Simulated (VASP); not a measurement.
Computed with PBE GGA, VASP's PBE PAW potentials (set 64) (plane waves; VASP).

A VASP calculation is set up with these files.

INCAR:
```
LREAL=.FALSE.   # projection in real space or not
ISMEAR=0
EDIFF=1E-7
SIGMA=0.01
NEDOS=1001
NBANDS=36
LCHARG=.FALSE.
PREC=Accurate
SYSTEM=SrTe
LOPTICS=.TRUE.
GGA=PE   # PBE
LWAVE=.FALSE.
NELM=100
ENCUT=400
CSHIFT=0.1
LASPH=.TRUE.
ALGO=Normal   # blocked Davidson
LMAXMIX=4
```

**KPOINTS**
```
K-points
0
G
  12 12 12
```

### POSCAR
```
SrTe
1
    0.0000000000     3.3617915911     3.3617915911
    3.3617915911     0.0000000000     3.3617915911
    3.3617915911     3.3617915911     0.0000000000
Sr Te
1 1
Direct
  0.0000000000   0.0000000000   0.0000000000
  0.5000000000   0.5000000000   0.5000000000
```

POTCAR, in this order: Sr_sv Te (PBE.64 set). Program: vasp_std.

The resulting files:

OSZICAR:
```
       N       E                     dE             d eps       ncg     rms          rms(c)
DAV:   1     0.579221337748E+02    0.57922E+02   -0.48019E+03  5192   0.311E+02
DAV:   2    -0.577318727080E+01   -0.63695E+02   -0.60429E+02  6348   0.936E+01
DAV:   3    -0.828903497631E+01   -0.25158E+01   -0.24817E+01  6804   0.146E+01
DAV:   4    -0.836504154375E+01   -0.76007E-01   -0.75938E-01  6892   0.217E+00
DAV:   5    -0.836543776748E+01   -0.39622E-03   -0.39621E-03  6516   0.155E-01    0.144E+01
DAV:   6    -0.826292472055E+01    0.10251E+00   -0.34060E-02  6152   0.855E-01    0.881E+00
DAV:   7    -0.826772801035E+01   -0.48033E-02   -0.79649E-02  6760   0.104E+00    0.797E-01
DAV:   8    -0.826655943623E+01    0.11686E-02   -0.75958E-03  5788   0.265E-01    0.364E-01
DAV:   9    -0.826691387173E+01   -0.35444E-03   -0.41486E-04  6476   0.606E-02    0.937E-02
DAV:  10    -0.826702824602E+01   -0.11437E-03   -0.54782E-05  6020   0.191E-02    0.255E-02
DAV:  11    -0.826705399951E+01   -0.25753E-04   -0.22522E-05  6048   0.139E-02    0.327E-02
DAV:  12    -0.826705399372E+01    0.57878E-08   -0.78613E-07  6216   0.255E-03
   1 F= -.82670540E+01 E0= -.82670540E+01  d E =-.290963E-34
 imaginary and real dielectric function
```

File OUTCAR:
```
------------------------ aborting loop because EDIFF is reached ----------------------------------------
  FORCE on cell =-STRESS in cart. coord.  units (eV):
  Direction    XX          YY          ZZ          XY          YZ          ZX
  --------------------------------------------------------------------------------------
  Total       -0.0018930     -0.0018930     -0.0018930      0.0000000      0.0000000      0.0000000
  in kB       -0.0399141     -0.0399141     -0.0399141      0.0000000      0.0000000      0.0000000
  external PRESSURE =      -0.0399141 kB  Pullay stress =       0.0000000 kB
  volume of cell :       75.99
      direct lattice vectors                 reciprocal lattice vectors
     0.000000000  3.361791591  3.361791591    -0.148730219  0.148730219  0.148730219
     3.361791591  0.000000000  3.361791591     0.148730219 -0.148730219  0.148730219
     3.361791591  3.361791591  0.000000000     0.148730219  0.148730219 -0.148730219
 POSITION                                       TOTAL-FORCE (eV/Angst)
 -----------------------------------------------------------------------------------
      0.00000      0.00000      0.00000         0.000000     -0.000000     -0.000000
      3.36179      3.36179      3.36179        -0.000000      0.000000      0.000000
 -----------------------------------------------------------------------------------
    total drift:                                0.000000     -0.000000     -0.000000
  FREE ENERGIE OF THE ION-ELECTRON SYSTEM (eV)
  ---------------------------------------------------
  free  energy   TOTEN  =        -8.2670539937 eV

  energy  without entropy=       -8.2670539937  energy(sigma->0) =       -8.26705399

 plasma frequency squared (from intraband transitions) (eV^2)
  --------------------------------------------------------------------------------------
       0.000       0.000      -0.000
       0.000       0.000       0.000
      -0.000       0.000       0.000

 plasma frequency squared (from interband transitions, int dw w eps(2)(w)) (eV^2)
  --------------------------------------------------------------------------------------
     276.332       0.000       0.000      -0.000       0.000      -0.000
       0.000       0.000     276.332       0.000       0.000      -0.000
       0.000       0.000       0.000       0.000     276.332       0.000
```
(Selected blocks of OUTCAR.)

The compound is SrTe in the rock salt structure. It was relaxed first.
